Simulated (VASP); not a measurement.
CsPbBr$_{3}$ (cubic perovskite) is relaxed at rising pressure, each step from the one before. Symmetry mostly holds the structure type, and other phases were not tried. From 20 GPa on, the mesh is denser and the smearing is first-order Methfessel–Paxton of 0.1 eV in place of Gaussian, which can leave a small step in the series.

Input:

CsPbBr3 has the cubic space group Pm-3m (No. 221), the cubic perovskite structure, Pearson symbol cP5. Cell: a = 6.0052 Å, b = 6.0052 Å, c = 6.0052 Å, α = 90.00°, β = 90.00°, γ = 90.00°. Cs on 1a sees 12 Br at 4.246 Å (cuboctahedral). Pb on 1b has 6 Br at 3.003 Å (octahedral). Br on 3c sees 2 Pb at 3.003 Å and 4 Cs at 4.246 Å (octahedral). (Neighbours: up to the widest gap in distance over summed covalent radii, below 1.35, at either atom; cation-cation and far metal-metal contacts left out.)

Computed with PBE GGA, VASP's PBE PAW potentials (set 64) (plane waves; VASP). Run with 500 eV cut-off, 4×4×4 Γ-centred mesh, Gaussian smearing of 0.050 eV, potentials Cs_sv Pb_d Br.

Unless said otherwise, spin-orbit coupling is left out, though it shifts the bands of the heavy elements here.

| P (GPa) | V (Å³/atom) | H − H(0) (eV/atom) | space group | gap on the mesh (eV) | k-mesh |
|---|---|---|---|---|---|
| 0 | 43.31 | 0.000 | Pm-3m | 1.78 | 4×4×4 |
| 5 | 36.36 | 1.229 | Pm-3m | 1.02 | 4×4×4 |
| 10 | 32.88 | 2.305 | Pm-3m | 0.41 | 4×4×4 |
| 20 | 28.62 | 4.191 | Pm-3m | 0.00 | 6×6×6 |
| 30 | 26.17 | 5.896 | Pm-3m | 0.00 | 6×6×6 |
| 45 | 23.66 | 8.220 | Pm-3m | 0.00 | 6×6×6 |

Pressures at which the relaxation failed are left out.

The compound is CsPbBr3 in the cubic perovskite structure, the ideal cubic form; the compound distorts at low or room temperature.
